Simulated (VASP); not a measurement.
Here is the system:

```yaml
crystal:
  lattice:
    - [4.59578, 0.00000, 0.00000]
    - [0.00000, 4.59578, 0.00000]
    - [0.00000, 0.00000, 4.59578]
  atoms:
    - { symbol: Fe, position: [0.86388, 0.63612, 0.36388], spin: 1.1 }
    - { symbol: Fe, position: [0.36388, 0.86388, 0.63612], spin: 1.1 }
    - { symbol: Fe, position: [0.13612, 0.13612, 0.13612], spin: 1.1 }
    - { symbol: Fe, position: [0.63612, 0.36388, 0.86388], spin: 1.1 }
    - { symbol: Ge, position: [0.15809, 0.34191, 0.65809], spin: -0.1 }
    - { symbol: Ge, position: [0.65809, 0.15809, 0.34191], spin: -0.1 }
    - { symbol: Ge, position: [0.84191, 0.84191, 0.84191], spin: -0.1 }
    - { symbol: Ge, position: [0.34191, 0.65809, 0.15809], spin: -0.1 }
```

Level of theory: PBEsol GGA, VASP's PBE PAW potentials (set 64) (plane waves; VASP 6.6.1). Run with 480 eV cut-off, 10×10×10 Γ-centred mesh, first-order Methfessel-Paxton smearing of 0.10 eV, potentials Fe Ge_d.

Each row applies one change to this cell, which was relaxed at other settings and keeps the small stress of the first row; at a fixed cut-off the stress holds a Pulay part, so it need not integrate to ΔE exactly. Stress is in GPa, positive when the cell is compressed.

```tsv
change	ΔE (meV/atom)	σxx	σyy	σzz	largest shear component, with its sign (GPa)	largest force (eV/Å)	moment (μB)
none	0.0	0.35	0.35	0.35	0.00	0.024	4.08
isotropic strain of +0.5 % with the ions relaxed	1.1	-2.46	-2.46	-2.46	0.00	0.003	4.10
isotropic strain of -1.0 % with the ions relaxed	18.9	4.13	4.13	4.13	0.00	0.004	1.01
isotropic strain of +1.5 % with the ions relaxed	12.1	-7.22	-7.22	-7.22	0.00	0.002	4.16
isotropic strain of -1.5 % with the ions relaxed	25.6	7.61	7.61	7.61	0.00	0.001	1.11
isotropic strain of +2.0 % with the ions relaxed	21.6	-9.26	-9.26	-9.26	0.00	0.004	4.21
isotropic strain of -2.0 % with the ions relaxed	36.1	11.35	11.35	11.35	0.00	0.001	1.24
isotropic strain of +2.5 % with the ions relaxed	33.4	-11.10	-11.10	-11.10	0.00	0.003	4.27
isotropic strain of -2.5 % with the ions relaxed	50.8	15.45	15.45	15.45	0.00	0.004	1.47
isotropic strain of +3.0 % with the ions relaxed	47.5	-12.78	-12.78	-12.78	0.00	0.004	4.33
isotropic strain of -3.0 % with the ions relaxed	67.8	19.49	19.49	19.49	0.00	0.001	0.00
```

Failed runs are left out, and for metals the shear rows, which the mesh's noise covers.

The compound is FeGe in the B20 structure. Every run started from the same ferromagnetic moments; other starts and orders were not tried. The unstrained and stretched cells keep about 4 μB per cell, but all the compressed cells converged to a different solution, with a low moment (none at -3.0 %), so their ΔE and stress include that change of state. At -1.0 % ΔE is far larger than the stress can account for, which points to a metastable state above the high-moment one, and the other compressed rows may be metastable too. The rows therefore do not form one energy–volume curve, and they do not locate the strain at which the ground state loses its moment.
